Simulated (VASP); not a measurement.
# How precision settings and SCF threshold change a VASP run on PbS (Galena)

A convergence test on PbS (Galena): the precision settings and SCF threshold. The series runs use LDA. The precision settings tried: PREC = Low; PREC = Medium; PREC = Normal; PREC = Single; PREC = Accurate; LREAL = Auto; ADDGRID = .TRUE.; LASPH = .TRUE.. The SCF threshold tried: EDIFF = 0.01; EDIFF = 0.001; EDIFF = 1E-04; EDIFF = 1E-05; EDIFF = 1E-06; EDIFF = 1E-08. The atoms of the start are displaced at random from the sites of a Fm-3m cell.

Calculated with VASP 6.6.1; LDA; plane waves and PAW (Pb_d, S).

The database entry behind the starting cell differs from later determinations by our own check (about 0.1 % short), so it need not match the best structure at ambient conditions.

**1. The structure**

The structure is monoclinic, space group Cm (No. 8). That holds within 0.01 Å; VASP, at its tighter tolerance, finds 1 operation. Conventional cell: a = 7.265 Å, b = 4.194 Å, c = 4.194 Å, α = 90.00°, β = 125.26°, γ = 90.00°. Nearest to Pb lie 6 S at 2.94 to 2.99 Å. S has 6 Pb at 2.94 to 2.99 Å nearest. Farther neighbours and most contacts between anions are not listed. That group holds within 0.01 Å; judged at 0.001 Å it is P1 (No. 1).

As a file:

```xyz
2
Lattice="0.0000 2.9657 2.9657 2.9657 0.0000 2.9657 2.9657 2.9657 0.0000" Properties=species:S:1:pos:R:3 pbc="T T T"
Pb    0.0344   -0.0409    0.0070
S     2.9727    2.9388    2.9633
```

**2. Precision settings: PREC = Low**

PREC sets the FFT grids, and LREAL, ADDGRID and LASPH trade speed for accuracy. LDA, the lowest rung, knows the local density alone.

Input file INCAR:

```
SYSTEM = PbS
PREC = Low
ENCUT = 400
EDIFF = 1E-06
NELM = 100
ISMEAR = -1
SIGMA = 0.05
LREAL = .FALSE.
ALGO = Normal
GGA = CA
NBANDS = 16
LORBIT = 11
LWAVE = .FALSE.
LCHARG = .FALSE.
KPAR = 2
ISIF = 2
```

Input file POSCAR:

```
PbS
1.0
    0.0000000000      2.9657500000      2.9657500000
    2.9657500000      0.0000000000      2.9657500000
    2.9657500000      2.9657500000      0.0000000000
Pb S
1 1
Direct
   -0.0115120000      0.0138610000     -0.0022760000
    0.4938690000      0.5052960000      0.4970370000
```

Input file KPOINTS:

```
Automatic mesh
0
Gamma
7 7 7
0 0 0
```

PAW data sets: Pb_d and S (PBE family, release 64).

On the command line:

```console
$ mpirun -np 2 vasp_std
```

The program printed:

```text
[banner, memory and clock lines left out]
running    2 mpi-ranks, on    1 nodes
 distrk:  each k-point on    1 cores,    2 groups
 distr:  one band on    1 cores,    1 groups

 POSCAR found type information on POSCAR PbS
 POSCAR found :  2 types and       2 ions
|                                                                             |
|               ----> ADVICE to this user running VASP <----                  |
|                                                                             |
|     You enforced a specific xc type in the INCAR file but a different       |
|     [... a line on the potential file left out ...]
|     I HOPE YOU KNOW WHAT YOU ARE DOING!                                     |
|                                                                             |

 LDA part: xc-table for (Slater(with rela. corr.)+CA(PZ))
 , standard interpolation
 POSCAR, INCAR and KPOINTS ok, starting setup
 FFT: planning ... GRIDC
 FFT: planning ... GRID_SOFT
 FFT: planning ... GRID
 WAVECAR not read
 entering main loop
       N       E                     dE             d eps       ncg     rms          rms(c)
DAV:   1     0.140924487104E+03    0.14092E+03   -0.84012E+03  5544   0.108E+03
DAV:   2    -0.754564511185E+00   -0.14168E+03   -0.13742E+03  6200   0.297E+02
DAV:   3    -0.102704880252E+02   -0.95159E+01   -0.94694E+01  7088   0.817E+01
DAV:   4    -0.104720329768E+02   -0.20154E+00   -0.20149E+00  7064   0.144E+01
DAV:   5    -0.104804837350E+02   -0.84508E-02   -0.84505E-02  8104   0.251E+00    0.406E+00
DAV:   6    -0.100440390641E+02    0.43644E+00   -0.14021E+00  9008   0.996E+00    0.254E+00
DAV:   7    -0.100399963725E+02    0.40427E-02   -0.10407E-01  6952   0.196E+00    0.141E+00
DAV:   8    -0.100376040418E+02    0.23923E-02   -0.10174E-02  7176   0.844E-01    0.162E-01
DAV:   9    -0.100372733731E+02    0.33067E-03   -0.20183E-03  8704   0.297E-01    0.605E-02
DAV:  10    -0.100372999964E+02   -0.26623E-04   -0.12964E-04  7320   0.119E-01    0.140E-02
DAV:  11    -0.100373003746E+02   -0.37822E-06   -0.57410E-06  7768   0.208E-02
   1 F= -.10037300E+02 E0= -.10037297E+02  d E =-.719411E-05
```

The job ended after 9.4 s (2 MPI ranks of Intel Xeon 6975P-C (Granite Rapids), shared host; peak memory 0.34 GiB; 16 s of CPU time).

Lines that name or quote the potential files are left out of all logs, and their timing lines are given in words.

From OUTCAR (step 2):

```text
ion  position               nearest neighbor table
   1  0.988  0.014  0.998-   2 2.94   2 2.95   2 2.96   2 2.98   2 2.98   2 2.99
   2  0.494  0.505  0.497-   1 2.94   1 2.95   1 2.96   1 2.98   1 2.98   1 2.99

  LATTYP: Found a face centered cubic cell.
 ALAT       =     5.9315000000

 Subroutine GETGRP returns: Found  1 space group operations
 (whereof  1 operations were pure point group operations)

The static configuration has the point symmetry C_1 .

 Found    172 irreducible k-points:

   k-points           NKPTS =    172   k-points in BZ     NKDIM =    172   number of bands    NBANDS=     16

   dimension x,y,z NGX =    24 NGY =   24 NGZ =   24
   dimension x,y,z NGXF=    24 NGYF=   24 NGZF=   24

   ENCUT  =  400.0 eV  29.40 Ry    5.42 a.u.   6.84  6.84  6.84*2*pi/ulx,y,z

   NELECT =      20.0000    total number of electrons

 k-points in reciprocal lattice and weights: Automatic mesh
   0.00000000  0.00000000  0.00000000       0.003
   0.14285714  0.00000000  0.00000000       0.006
   0.00000000  0.14285714  0.00000000       0.006
   0.00000000  0.00000000  0.14285714       0.006
   0.14285714  0.14285714  0.14285714       0.006
   0.28571429  0.00000000  0.00000000       0.006
   0.00000000  0.28571429  0.00000000       0.006
   0.00000000  0.00000000  0.28571429       0.006
   0.28571429  0.28571429  0.28571429       0.006
[...]
0.28571429  0.42857143 -0.28571429       0.006
   0.42857143 -0.28571429  0.14285714       0.006

 average (electrostatic) potential at core
       1 -91.4798       2 -85.5380

 E-fermi :   5.6838

 k-point     1 :       0.0000    0.0000    0.0000
  band No.  band energies     occupation
    ...
      6      -8.0384      2.00000
      7      -0.5461      2.00000
      8       3.3753      2.00000
      9       3.3771      2.00000
     10       3.3783      2.00000
     11      10.6025      0.00000
     12      10.6063      0.00000
     13      10.6133      0.00000
     14      12.2091      0.00000
     15      12.2154      0.00000
    ...

 k-point     2 :       0.1429    0.0000    0.0000
  band No.  band energies     occupation
    ...
      6      -7.8607      2.00000
      7      -1.1205      2.00000
      8       3.4315      2.00000
      9       3.4341      2.00000
     10       3.7941      2.00000
     11       9.1472      0.00000
     12       9.6724      0.00000
     13       9.6766      0.00000
     14      12.0923      0.00000
     15      12.6756      0.00000
    ...

 k-point     3 :       0.0000    0.1429    0.0000
  band No.  band energies     occupation
    ...
      6      -7.8608      2.00000
      7      -1.1200      2.00000
      8       3.4314      2.00000
      9       3.4332      2.00000
     10       3.7948      2.00000
     11       9.1470      0.00000
     12       9.6715      0.00000
     13       9.6758      0.00000
     14      12.0948      0.00000
     15      12.6763      0.00000
    ...

  Total       -0.8020100     -0.8102990     -0.8084565     -0.0072679     -0.0008043      0.0026415
  in kB      -24.6295649    -24.8841190    -24.8275371     -0.2231948     -0.0246996      0.0811209
  external PRESSURE =     -24.7804070 kB  Pullay stress =       0.0000000 kB

  energy-cutoff  :      400.00
  volume of cell :       52.17
      direct lattice vectors                 reciprocal lattice vectors
     0.000000000  2.965750000  2.965750000    -0.168591419  0.168591419  0.168591419
     2.965750000  0.000000000  2.965750000     0.168591419 -0.168591419  0.168591419
     2.965750000  2.965750000  0.000000000     0.168591419  0.168591419 -0.168591419

 POSITION                                       TOTAL-FORCE (eV/Angst)
 -----------------------------------------------------------------------------------
      3.00011      5.89061      2.97272        -0.006447      0.002570     -0.002562
      2.97267      2.93878      2.96327         0.006447     -0.002570      0.002562
 -----------------------------------------------------------------------------------
    total drift:                               -0.003790      0.006863     -0.000570

  FREE ENERGIE OF THE ION-ELECTRON SYSTEM (eV)
  ---------------------------------------------------
  free  energy   TOTEN  =       -10.0373003746 eV

  energy  without entropy=      -10.0372931805  energy(sigma->0) =      -10.03729678

 total charge
# of ion       s       p       d       tot
------------------------------------------
    1        1.468   0.524   9.844  11.836
    2        1.344   2.293   0.000   3.637
--------------------------------------------------
tot          2.812   2.817   9.844  15.473

[... 3 further parts left out ...]
```

The gap is read on the k-mesh alone, so it is an upper bound where the band edges lie off the mesh. Spin-orbit coupling is off here; with elements this heavy it splits and shifts levels by tenths of an eV or more. The PAW data sets were made with PBE, though LDA sets exist; this is a small mismatch.

Numbers from this step:

* SCF cycles: 11
* electrons: 20
* bands: 16
* irreducible k-points: 172
* symmetry operations: 1
* free energy (TOTEN): -10.04 eV
* Fermi energy: 5.684 eV
* pressure: -2.478 GPa
* metallic: no
* valence top at k: 0, 0, 0.4286
* conduction bottom at k: 0, 0, 0.4286
* least direct gap at k: 0, 0, 0.4286
* gap on the k-mesh: 0.8755 eV
* least direct gap on the k-mesh: 0.8755 eV

The series starts at -5.0186 eV an atom and -2.48 GPa, after 11 cycles in 9.4 s.

**3. Precision settings: PREC = Medium**

INCAR, as its differences from that of step 2:

```diff
@@ -1,3 +1,3 @@
 SYSTEM = PbS
-PREC = Low
+PREC = Medium
 ENCUT = 400
```

POSCAR is that of step 2.

KPOINTS is that of step 2.

On the command line:

```console
$ mpirun -np 2 vasp_std
```

The program printed:

```text
[banner, memory and clock lines left out]
running    2 mpi-ranks, on    1 nodes
[...]
[... a notice as in an earlier step ...]

 LDA part: xc-table for (Slater(with rela. corr.)+CA(PZ))
 , standard interpolation
 POSCAR, INCAR and KPOINTS ok, starting setup
[...]
entering main loop
       N       E                     dE             d eps       ncg     rms          rms(c)
DAV:   1     0.140924910534E+03    0.14092E+03   -0.84012E+03  5544   0.108E+03
DAV:   2    -0.754076466054E+00   -0.14168E+03   -0.13742E+03  6200   0.297E+02
DAV:   3    -0.102699738410E+02   -0.95159E+01   -0.94694E+01  7088   0.817E+01
DAV:   4    -0.104715177890E+02   -0.20154E+00   -0.20149E+00  7064   0.144E+01
[...]
DAV:   9    -0.100367692089E+02    0.33064E-03   -0.20183E-03  8704   0.297E-01    0.605E-02
DAV:  10    -0.100367958293E+02   -0.26620E-04   -0.12965E-04  7320   0.119E-01    0.140E-02
DAV:  11    -0.100367962067E+02   -0.37744E-06   -0.57431E-06  7768   0.208E-02
   1 F= -.10036796E+02 E0= -.10036793E+02  d E =-.719332E-05
```

The job ended after 9.8 s (2 MPI ranks; peak memory 0.35 GiB).

Parts of OUTCAR (step 3):

```text
  Total       -0.7981756     -0.8054785     -0.8090947      0.0014919     -0.0000472      0.0008568
  in kB      -24.5118116    -24.7360818    -24.8471355      0.0458149     -0.0014499      0.0263114
  external PRESSURE =     -24.6983430 kB  Pullay stress =       0.0000000 kB

 POSITION                                       TOTAL-FORCE (eV/Angst)
 -----------------------------------------------------------------------------------
      3.00011      5.89061      2.97272        -0.005912      0.003607     -0.001436
      2.97267      2.93878      2.96327         0.005912     -0.003607      0.001436
 -----------------------------------------------------------------------------------
    total drift:                               -0.000727      0.002715      0.000840

  FREE ENERGIE OF THE ION-ELECTRON SYSTEM (eV)
  ---------------------------------------------------
  free  energy   TOTEN  =       -10.0367962067 eV

  energy  without entropy=      -10.0367890134  energy(sigma->0) =      -10.03679261

[... 2 parts as in an earlier step ...]

[... 1 further part left out ...]
[key lines of the parts left out:]
E-fermi :   5.6838
```

Against the first of the series the energy moves by +0.25 meV an atom and the pressure by +0.01 GPa, after 11 cycles in 9.8 s.

**4. Precision settings: PREC = Normal**

INCAR, as its differences from that of step 3:

```diff
@@ -1,3 +1,3 @@
 SYSTEM = PbS
-PREC = Medium
+PREC = Normal
 ENCUT = 400
```

POSCAR is that of step 3.

KPOINTS is that of step 3.

On the command line:

```console
$ mpirun -np 2 vasp_std
```

The program printed:

```text
[... set-up lines as in an earlier step ...]
 entering main loop
       N       E                     dE             d eps       ncg     rms          rms(c)
DAV:   1     0.140924962687E+03    0.14092E+03   -0.84012E+03  5544   0.108E+03
DAV:   2    -0.754004586471E+00   -0.14168E+03   -0.13742E+03  6200   0.297E+02
DAV:   3    -0.102698966501E+02   -0.95159E+01   -0.94694E+01  7088   0.817E+01
DAV:   4    -0.104714404593E+02   -0.20154E+00   -0.20149E+00  7064   0.144E+01
[...]
DAV:   9    -0.100366879660E+02    0.33064E-03   -0.20182E-03  8704   0.297E-01    0.605E-02
DAV:  10    -0.100367145856E+02   -0.26620E-04   -0.12965E-04  7320   0.119E-01    0.140E-02
DAV:  11    -0.100367149632E+02   -0.37754E-06   -0.57433E-06  7768   0.208E-02
   1 F= -.10036715E+02 E0= -.10036711E+02  d E =-.719327E-05
```

Elapsed: 10 s, on 2 MPI ranks; peak memory 0.38 GiB; 17 s of CPU time.

From OUTCAR (step 4):

```text
  Total       -0.8016456     -0.8085977     -0.8098401     -0.0019475     -0.0005217      0.0010069
  in kB      -24.6183746    -24.8318713    -24.8700259     -0.0598085     -0.0160203      0.0309223
  external PRESSURE =     -24.7734239 kB  Pullay stress =       0.0000000 kB

 POSITION                                       TOTAL-FORCE (eV/Angst)
 -----------------------------------------------------------------------------------
      3.00011      5.89061      2.97272        -0.005286      0.002709     -0.001800
      2.97267      2.93878      2.96327         0.005286     -0.002709      0.001800
 -----------------------------------------------------------------------------------
    total drift:                                0.000201      0.000291      0.000150

  FREE ENERGIE OF THE ION-ELECTRON SYSTEM (eV)
  ---------------------------------------------------
  free  energy   TOTEN  =       -10.0367149632 eV

  energy  without entropy=      -10.0367077699  energy(sigma->0) =      -10.03671137

[... 2 parts as in an earlier step ...]

[... 1 further part left out ...]
[key lines of the parts left out:]
E-fermi :   5.6838
```

Against the first of the series the energy moves by +0.29 meV an atom while the pressure stays within 0.01 GPa, after 11 cycles in 10 s.

**5. Precision settings: PREC = Single**

INCAR, as its differences from that of step 4:

```diff
@@ -1,3 +1,3 @@
 SYSTEM = PbS
-PREC = Normal
+PREC = Single
 ENCUT = 400
```

POSCAR is that of step 4.

KPOINTS is that of step 4.

On the command line:

```console
$ mpirun -np 2 vasp_std
```

The program printed:

```text
[... set-up lines as in an earlier step ...]
 entering main loop
       N       E                     dE             d eps       ncg     rms          rms(c)
DAV:   1     0.140924882806E+03    0.14092E+03   -0.84012E+03  5544   0.108E+03
DAV:   2    -0.754078896290E+00   -0.14168E+03   -0.13742E+03  6200   0.297E+02
DAV:   3    -0.102699735998E+02   -0.95159E+01   -0.94694E+01  7088   0.817E+01
DAV:   4    -0.104715179119E+02   -0.20154E+00   -0.20149E+00  7064   0.144E+01
[...]
DAV:   9    -0.100367693736E+02    0.33064E-03   -0.20183E-03  8704   0.297E-01    0.605E-02
DAV:  10    -0.100367959939E+02   -0.26620E-04   -0.12965E-04  7320   0.119E-01    0.140E-02
DAV:  11    -0.100367963713E+02   -0.37737E-06   -0.57431E-06  7768   0.208E-02
   1 F= -.10036796E+02 E0= -.10036793E+02  d E =-.719332E-05
```

Run time: 17 s. Hardware: 2 MPI ranks; peak memory 0.34 GiB.

OUTCAR, selected parts (step 5):

```text
  Total       -0.7981837     -0.8054866     -0.8091028      0.0014882     -0.0000509      0.0008531
  in kB      -24.5120601    -24.7363305    -24.8473839      0.0457021     -0.0015623      0.0261992
  external PRESSURE =     -24.6985915 kB  Pullay stress =       0.0000000 kB

  FREE ENERGIE OF THE ION-ELECTRON SYSTEM (eV)
  ---------------------------------------------------
  free  energy   TOTEN  =       -10.0367963713 eV

  energy  without entropy=      -10.0367891780  energy(sigma->0) =      -10.03679277

[... 3 parts as in an earlier step ...]

[... 1 further part left out ...]
[key lines of the parts left out:]
E-fermi :   5.6838
```

Against the first of the series the energy moves by +0.25 meV an atom and the pressure by +0.01 GPa, after 11 cycles in 17 s.

**6. Precision settings: PREC = Accurate**

INCAR, as its differences from that of step 5:

```diff
@@ -1,3 +1,3 @@
 SYSTEM = PbS
-PREC = Single
+PREC = Accurate
 ENCUT = 400
```

POSCAR is that of step 5.

KPOINTS is that of step 5.

On the command line:

```console
$ mpirun -np 2 vasp_std
```

The program printed:

```text
[... set-up lines as in an earlier step ...]
 entering main loop
       N       E                     dE             d eps       ncg     rms          rms(c)
DAV:   1     0.140924943266E+03    0.14092E+03   -0.84012E+03  5544   0.108E+03
DAV:   2    -0.753998955567E+00   -0.14168E+03   -0.13742E+03  6200   0.297E+02
DAV:   3    -0.102698882925E+02   -0.95159E+01   -0.94694E+01  7088   0.817E+01
DAV:   4    -0.104714324539E+02   -0.20154E+00   -0.20149E+00  7064   0.144E+01
[...]
DAV:   9    -0.100366799494E+02    0.33064E-03   -0.20183E-03  8704   0.297E-01    0.605E-02
DAV:  10    -0.100367065689E+02   -0.26620E-04   -0.12965E-04  7320   0.119E-01    0.140E-02
DAV:  11    -0.100367069470E+02   -0.37808E-06   -0.57433E-06  7768   0.208E-02
   1 F= -.10036707E+02 E0= -.10036703E+02  d E =-.719326E-05
```

Wall time 18 s (2 MPI ranks); peak memory 0.4 GiB; 31 s of CPU time.

From OUTCAR (step 6):

```text
  Total       -0.8014843     -0.8085256     -0.8099116     -0.0016919     -0.0005156      0.0010060
  in kB      -24.6134221    -24.8296599    -24.8722220     -0.0519573     -0.0158346      0.0308932
  external PRESSURE =     -24.7717680 kB  Pullay stress =       0.0000000 kB

 POSITION                                       TOTAL-FORCE (eV/Angst)
 -----------------------------------------------------------------------------------
      3.00011      5.89061      2.97272        -0.005656      0.002772     -0.001776
      2.97267      2.93878      2.96327         0.005656     -0.002772      0.001776
 -----------------------------------------------------------------------------------
    total drift:                               -0.000324      0.000332      0.000114

  FREE ENERGIE OF THE ION-ELECTRON SYSTEM (eV)
  ---------------------------------------------------
  free  energy   TOTEN  =       -10.0367069470 eV

  energy  without entropy=      -10.0366997537  energy(sigma->0) =      -10.03670335

[... 2 parts as in an earlier step ...]

[... 1 further part left out ...]
[key lines of the parts left out:]
E-fermi :   5.6838
```

Against the first of the series the energy moves by +0.30 meV an atom while the pressure stays within 0.01 GPa, after 11 cycles in 18 s.

(Part 1 of 3 ends here.)

[Lines on the potential files, build, host, timing and source positions are cut from VASP's logs without a mark.]

[Logs are printed without paths, hosts, clocks, repeated set-up lines and the standing remarks that a program may print on its own settings, such as how far it seeks lower states.]

[Hosts, paths, dates, database ids (printed as entryN), source tags and the programs' standing remarks are cut or masked in the printed files.]

[A measured line is paired with the nearest computed mode of its activity, which favours agreement.]

[In band tables of VASP the shares of atoms and orbitals are scaled to a sum of 1 inside the atoms' spheres.]
